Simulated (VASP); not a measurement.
# Si3Ge4S14 in VASP: molecular dynamics with PBE+D3(BJ)

Aim: the molecular dynamics of Si3Ge4S14 with PBE+D3(BJ).

Program: VASP 6.6.1. These are calculated values, not measurements. Logs are shortened: lines on timing, memory, paths and dates and some standing lists are left out, and cuts for length are marked.

## (1) The cell of the first run

The cell holds a disordered packing, 21 atoms: a = 8.028 Å, b = 8.035 Å, c = 8.401 Å, α = 90.53°, β = 94.44°, γ = 86.98°.

## (2) Molecular dynamics, PBE+D3(BJ)

File INCAR:

```
ALGO = Normal ; EDIFF = 1E-5
ENCUT = 520 ; GGA = PE
IBRION = 0 ; ISIF = 2
ISMEAR = -1 ; ISYM = 0
IVDW = 12 ; LANGEVIN_GAMMA = 30 30 30
LASPH = True ; LCHARG = True
LREAL = Auto ; LWAVE = False
MDALGO = 3 ; NBANDS = 92
NELM = 100 ; NELMIN = 4
NSW = 40 ; POTIM = 3.0
PREC = Accurate ; RANDOM_SEED = 31536 0 0
SIGMA = 0.062 ; TEBEG = 720.0
TEEND = 720.0
```

File KPOINTS:

```
Automatic mesh
0
Gamma
  1 1 1
  0.25 0.25 0.25
```

File POSCAR:

```
Si3Ge4S14
1.0
    8.0188790000      0.2111490000     -0.3179740000
    0.2111490000      8.0318190000     -0.0335780000
   -0.3179740000     -0.0335780000      8.3953550000
Si S Ge
3 14 4
Direct
    0.7369529113      0.5434253089      0.6795286976
    0.0355951440      0.7810899835      0.9006840150
    0.2025151090      0.3922262889      0.1557103290
    0.5405033356      0.8854211408      0.2218135688
    0.7678898848      0.5392098756      0.9214525678
    0.0801805520      0.2616424526      0.9499502056
    0.7582629801      0.8554191833      0.1356776130
    0.2519391416      0.6264068860      0.1733710779
    0.4730160218      0.4560674770      0.6103808780
    0.5381447199      0.0947096438      0.8446440079
    0.6723232654      0.3159727888      0.2339868889
    0.2574590402      0.1812467768      0.3180983979
    0.7697668386      0.0875415767      0.7319149962
    0.3562165256      0.1040829162      0.6532117741
    0.2788654885      0.7021554636      0.8016402473
    0.8940625268      0.8511182144      0.6739024609
    0.9265988032      0.5295705896      0.5317922867
    0.5268697703      0.1625630621      0.4119694035
    0.3763018122      0.7789177982      0.5201410940
    0.8912533560      0.1661091191      0.1494075005
    0.4721935584      0.4123158201      0.9212486130
```

Potentials or basis: VASP PAW PBE potentials, release 64 (Si, S, Ge_d).

Started as:

```console
$ cat potpaw_PBE.64/Si/POTCAR potpaw_PBE.64/S/POTCAR potpaw_PBE.64/Ge_d/POTCAR > POTCAR
$ mpirun -np 1 vasp_std > vasp.out
```

OUTCAR:

```text
EDIFF = 1E-5
   ENCUT = 520
   GGA = PE
   IBRION = 0
   ISIF = 2
   ISMEAR = -1
   ISYM = 0
   IVDW = 12
   LASPH = True
   LREAL = Auto
   NELM = 100
   NELMIN = 4
   NSW = 40
   POTIM = 3.0
   PREC = Accurate
   TEBEG = 720.0
 IVDW          = 12

 ion  position               nearest neighbor table
   1  0.737  0.543  0.680-   5 2.03  17 2.04   9 2.30  16 2.84
   2  0.036  0.781  0.901-  16 2.20  15 2.24
   3  0.203  0.392  0.156-   8 1.95  12 2.19   6 2.21
   4  0.541  0.885  0.222-   7 1.95  18 2.73
   5  0.768  0.539  0.921-   1 2.03  21 2.63
   6  0.080  0.262  0.950-   3 2.21  20 2.50
   7  0.758  0.855  0.136-   4 1.95  20 2.76
   8  0.252  0.626  0.173-   3 1.95
   9  0.473  0.456  0.610-   1 2.30  21 2.64  19 2.76
  10  0.538  0.095  0.845-  14 2.09  13 2.15  21 2.66
  11  0.672  0.316  0.234-  20 2.24  18 2.36
  12  0.257  0.181  0.318-   3 2.19  18 2.24
  13  0.770  0.088  0.732-  10 2.15  16 2.17
  14  0.356  0.104  0.653-  10 2.09  18 2.59  19 2.83
  15  0.279  0.702  0.802-   2 2.24  19 2.64
  16  0.894  0.851  0.674-  13 2.17   2 2.20   1 2.84
  17  0.927  0.530  0.532-   1 2.04
  18  0.527  0.163  0.412-  12 2.24  11 2.36  14 2.59   4 2.73
  19  0.376  0.779  0.520-  15 2.64   9 2.76  14 2.83
  20  0.891  0.166  0.149-  11 2.24   6 2.50   7 2.76
  21  0.472  0.412  0.921-   5 2.63   9 2.64  10 2.66

IMPORTANT INFORMATION: All symmetrisations will be switched off!
NOSYMM: (Re-)initialisation of all symmetry stuff for point group C_1.

----------------------------------------------------------------------------------------

                                     Primitive cell

  volume of cell :     539.5219

  direct lattice vectors                    reciprocal lattice vectors
     8.018879000  0.211149000 -0.317974000     0.124978888 -0.003265843  0.004720512
     0.211149000  8.031819000 -0.033578000    -0.003265843  0.124592220  0.000374624
    -0.317974000 -0.033578000  8.395355000     0.004720512  0.000374624  0.119293774

  length of vectors
     8.027958133  8.034664139  8.401441574     0.125110637  0.124635578  0.119387721

  position of ions in fractional coordinates (direct lattice)
     0.736952911  0.543425309  0.679528698
     0.035595144  0.781089984  0.900684015
     0.202515109  0.392226289  0.155710329
     0.540503336  0.885421141  0.221813569
     0.767889885  0.539209876  0.921452568
     0.080180552  0.261642453  0.949950206
[... 13 lines left out ...]
     0.891253356  0.166109119  0.149407500
     0.472193558  0.412315820  0.921248613

  ion indices of the primitive-cell ions
   primitive index   ion index
                 1           1
                 2           2
                 3           3
                 4           4
                 5           5
                 6           6
[... 13 lines left out ...]
                20          20
                21          21

----------------------------------------------------------------------------------------

 KPOINTS: Automatic mesh

Automatic generation of k-mesh.
 Grid dimensions read from file:
 generate k-points for:    1    1    1

 Generating k-lattice:

  Cartesian coordinates                     Fractional coordinates (reciprocal lattice)
     0.124978888 -0.003265843  0.004720512     1.000000000 -0.000000000 -0.000000000
    -0.003265843  0.124592220  0.000374624    -0.000000000  1.000000000  0.000000000
     0.004720512  0.000374624  0.119293774     0.000000000  0.000000000  1.000000000

  Length of vectors
     0.125110637  0.124635578  0.119387721

  Shift w.r.t. Gamma in fractional coordinates (k-lattice)
     0.250000000  0.250000000  0.250000000

 Subroutine IBZKPT returns following result:
 ===========================================

 Found      1 irreducible k-points:

 Following reciprocal coordinates:
            Coordinates               Weight
  0.250000  0.250000  0.250000      2.000000
   k-points           NKPTS =      1   k-points in BZ     NKDIM =      1   number of bands    NBANDS=     92
   number of dos      NEDOS =    301   number of ions     NIONS =     21
   total plane-waves  NPLWV = 230400
   dimension x,y,z NGX =    60 NGY =   60 NGZ =   64
   dimension x,y,z NGXF=   120 NGYF=  120 NGZF=  128
   ions per type =               3  14   4
   NGX,Y,Z   is equivalent  to a cutoff of  12.43, 12.41, 12.66 a.u.
   NGXF,Y,Z  is equivalent  to a cutoff of  24.85, 24.83, 25.33 a.u.
 SYSTEM =  unknown system
   PREC   = accura    normal or accurate (medium, high low for compatibility)
   ISTART =      0    job   : 0-new  1-cont  2-samecut
   ICHARG =      2    charge: 1-file 2-atom 10-const
   ISPIN  =      1    spin polarized calculation?
   LNONCOLLINEAR =      F non collinear calculations
   LSORBIT =      F    spin-orbit coupling
   LASPH  =      T    aspherical Exc in radial PAW
   ENCUT  =  520.0 eV  38.22 Ry    6.18 a.u.  14.93 14.94 15.62*2*pi/ulx,y,z
   NELM   =    100;   NELMIN=  4; NELMDL= -5     # of ELM steps
   EDIFF  = 0.1E-04   stopping-criterion for ELM
   LREAL  =      T    real-space projection
   EDIFFG = 0.1E-03   stopping-criterion for IOM
   NSW    =     40    number of steps for IOM
   IBRION =      0    ionic relax: 0-MD 1-quasi-New 2-CG
   NFREE  =      0    steps in history (QN), initial steepest desc. (CG)
   ISIF   =      2    stress and relaxation
   ISYM   =      0    0-nonsym 1-usesym 2-fastsym
   POTIM  = 3.0000    time-step for ionic-motion
   TEBEG  =  720.0;   TEEND  = 720.0 temperature during run
   PSTRESS=    0.0 pullay stress
   NELECT =     152.0000    total number of electrons
   NUPDOWN=      -1.0000    fix difference up-down
   EMIN   =  10.00;   EMAX   =-10.00  energy-range for DOS
   EFERMI =   0.00;   METHOD = LEGACY
   ISMEAR =    -1;   SIGMA  =   0.06  broadening in eV -4-tet -1-fermi 0-gaus
   EFERMI_NEDOS =   21; number of points for ismear=-14 and -15
   IALGO  =     38    algorithm
   IMIX   =      4    mixing-type and parameters
     AMIX     =   0.40;   BMIX     =  1.00
     AMIX_MAG =   1.60;   BMIX_MAG =  1.00
  volume/ion in A,a.u.               =      25.69       173.37
  Fermi-wavevector in a.u.,A,eV,Ry     =   1.073214  2.028080 15.671032  1.151788
  Thomas-Fermi vector in A             =   2.209007
   LORBIT       =      0    0 simple, 1 ext, 2 COOP (PROOUT), +10 PAW based schemes
   GGA     = PE    functional components
   LHFCALC =     F    Hartree Fock is set to
   AEXX    =    0.0000 exact exchange contribution
   IVDW    =    12    specifies the selected vdW correction
   LEPSILON=     F    determine dielectric tensor
   LRPA    =     F    only Hartree local field effects (RPA)
 molecular dynamics for ions
 non-spin polarized calculation
  energy-cutoff  :      520.00
  volume of cell :      539.52
 maximum number of plane-waves:     14529
 NGX is ok and might be reduce to    60
   NGX = 29   NGY = 29   NGZ = 31

--------------------------------------- Ionic step        1  -------------------------------------------

 number of electron     152.0000013 magnetization

 Free energy of the ion-electron system (eV)
  ---------------------------------------------------
  ext. energy  EPLUGINS =         0.00000000
  ---------------------------------------------------
  free energy    TOTEN  =       -90.20012696 eV

  energy without entropy =      -90.17730917  energy(sigma->0) =      -90.18871807

------------------------ aborting loop because EDIFF is reached ----------------------------------------

 Edisp (eV)   -5.30269

 E8    (eV) :    -2.0361

  FORCE on cell =-STRESS in cart. coord.  units (eV):
  Direction    XX          YY          ZZ          XY          YZ          ZX
  --------------------------------------------------------------------------------------
  -------------------------------------------------------------------------------------
  Total      -6.97395    -3.57158    -3.40929    -2.49021    -2.26033     1.59033
  in kB     -20.71002   -10.60625   -10.12430    -7.39499    -6.71232     4.72268
  external pressure =      -13.81 kB  Pullay stress =        0.00 kB
[... 180 lines left out ...]
  ENERGY OF THE ELECTRON-ION-THERMOSTAT SYSTEM (eV)
  ---------------------------------------------------
% ion-electron   TOTEN  =       -95.402410  see above
  kinetic energy EKIN   =         1.681611
  kin. lattice  EKIN_LAT=         0.000000  (temperature  619.50 K)
  nose potential ES     =         0.000000
  nose kinetic   EPS    =         0.000000
  ---------------------------------------------------
  total energy   ETOTAL =       -93.720798 eV

[... ionic steps 4 to 37 ...]

--------------------------------------- Ionic step       38  -------------------------------------------

 number of electron     151.9999997 magnetization

------------------------ aborting loop because EDIFF is reached ----------------------------------------

 Edisp (eV)   -5.32099

 E8    (eV) :    -2.0431
[... 119 lines left out ...]
  ENERGY OF THE ELECTRON-ION-THERMOSTAT SYSTEM (eV)
  ---------------------------------------------------
% ion-electron   TOTEN  =       -95.835941  see above
  kinetic energy EKIN   =         1.696765
  kin. lattice  EKIN_LAT=         0.000000  (temperature  625.08 K)
  nose potential ES     =         0.000000
  nose kinetic   EPS    =         0.000000
  ---------------------------------------------------
  total energy   ETOTAL =       -94.139176 eV

--------------------------------------- Ionic step       40  -------------------------------------------

 number of electron     152.0000010 magnetization

 Free energy of the ion-electron system (eV)
  ---------------------------------------------------
  ext. energy  EPLUGINS =         0.00000000
  ---------------------------------------------------
  free energy    TOTEN  =       -90.49407153 eV

  energy without entropy =      -90.49130622  energy(sigma->0) =      -90.49268887

 E-fermi :   2.8666     XC(G=0):  -8.4905

 val. band max:        2.4613901040   @ k =   0.2500   0.2500   0.2500
 cond. band min:       3.2708367791   @ k =   0.2500   0.2500   0.2500
 fundamental gap:      0.8094466751
 Fermi energy:         2.8665678644

 k-point     1 :       0.2500    0.2500    0.2500
  band No.  band energies     occupation
      1     -22.3674      2.00000
      2     -22.3440      2.00000
      3     -22.3371      2.00000
      4     -22.3067      2.00000
      5     -22.2984      2.00000
      6     -22.1837      2.00000
[... 80 lines left out ...]
     87       5.4507      0.00000
     88       5.5996      0.00000
 [bands above 88 left out]

------------------------ aborting loop because EDIFF is reached ----------------------------------------

 Edisp (eV)   -5.32167

 E8    (eV) :    -2.0436

  FORCE on cell =-STRESS in cart. coord.  units (eV):
  Direction    XX          YY          ZZ          XY          YZ          ZX
  --------------------------------------------------------------------------------------
  -------------------------------------------------------------------------------------
  Total      -1.95555    -6.49440   -10.98055     0.10538    -3.41615    -2.88605
  in kB      -5.80725   -19.28593   -32.60811     0.31295   -10.14467    -8.57050
  external pressure =      -19.23 kB  Pullay stress =        0.00 kB
[... 42 lines left out ...]
  ENERGY OF THE ELECTRON-ION-THERMOSTAT SYSTEM (eV)
  ---------------------------------------------------
% ion-electron   TOTEN  =       -95.815746  see above
  kinetic energy EKIN   =         1.429577
  kin. lattice  EKIN_LAT=         0.000000  (temperature  526.65 K)
  nose potential ES     =         0.000000
  nose kinetic   EPS    =         0.000000
  ---------------------------------------------------
  total energy   ETOTAL =       -94.386169 eV
```

It took 34 min on 1 thread of Intel Xeon Platinum 8259CL at 2.50GHz (Skylake/Cascade Lake), shared host; peak memory 0.66 GiB.

Results:

```
Dispersion energy per atom : -0.253 eV
```

The path:
```csv
step,potential energy change (eV),largest force (eV/Å),pressure (GPa),volume (Å³),temperature (K)
1,0.0000,3.1754,-1.38,539.52,617
2,0.0750,3.7473,-1.52,539.52,584
3,0.1004,3.9320,-1.65,539.52,619
4,0.0041,3.2928,-1.87,539.52,658
5,-0.0859,2.4631,-2.10,539.52,645
6,-0.1578,2.2538,-2.36,539.52,571
7,-0.2475,2.1783,-2.62,539.52,559
8,-0.3634,2.0382,-2.78,539.52,620
9,-0.4619,1.8470,-2.77,539.52,618
10,-0.5627,1.8209,-2.64,539.52,643
11,-0.6327,1.8349,-2.52,539.52,708
12,-0.6106,1.8226,-2.30,539.52,671
13,-0.5545,2.1456,-2.15,539.52,594
14,-0.4906,2.3541,-2.06,539.52,540
15,-0.5333,2.3232,-2.02,539.52,556
16,-0.5506,2.2862,-1.96,539.52,631
17,-0.5836,2.1692,-1.78,539.52,753
18,-0.6557,2.1765,-1.69,539.52,817
19,-0.6937,2.7716,-1.55,539.52,829
20,-0.7064,2.8617,-1.54,539.52,840
21,-0.7157,2.5858,-1.56,539.52,869
22,-0.6902,2.0456,-1.59,539.52,889
23,-0.6091,2.1630,-1.59,539.52,887
24,-0.5224,3.0049,-1.51,539.52,937
25,-0.3952,4.0248,-1.48,539.52,812
26,-0.3382,4.4293,-1.46,539.52,680
27,-0.3216,4.5220,-1.46,539.52,695
28,-0.3277,4.4428,-1.58,539.52,714
29,-0.4535,3.5352,-1.82,539.52,773
30,-0.5722,2.2385,-2.17,539.52,819
31,-0.6122,1.6828,-2.41,539.52,818
32,-0.6190,1.6803,-2.50,539.52,743
33,-0.5914,1.7994,-2.45,539.52,618
34,-0.5769,1.8411,-2.38,539.52,611
35,-0.5224,1.8902,-2.25,539.52,714
36,-0.4510,2.0140,-2.18,539.52,749
37,-0.3620,2.0974,-2.12,539.52,679
38,-0.3442,2.1747,-2.01,539.52,638
39,-0.3331,2.2353,-1.94,539.52,625
40,-0.3129,2.4394,-1.92,539.52,527
```

Caveat: the k points lie up to 0.79 Å⁻¹ apart.
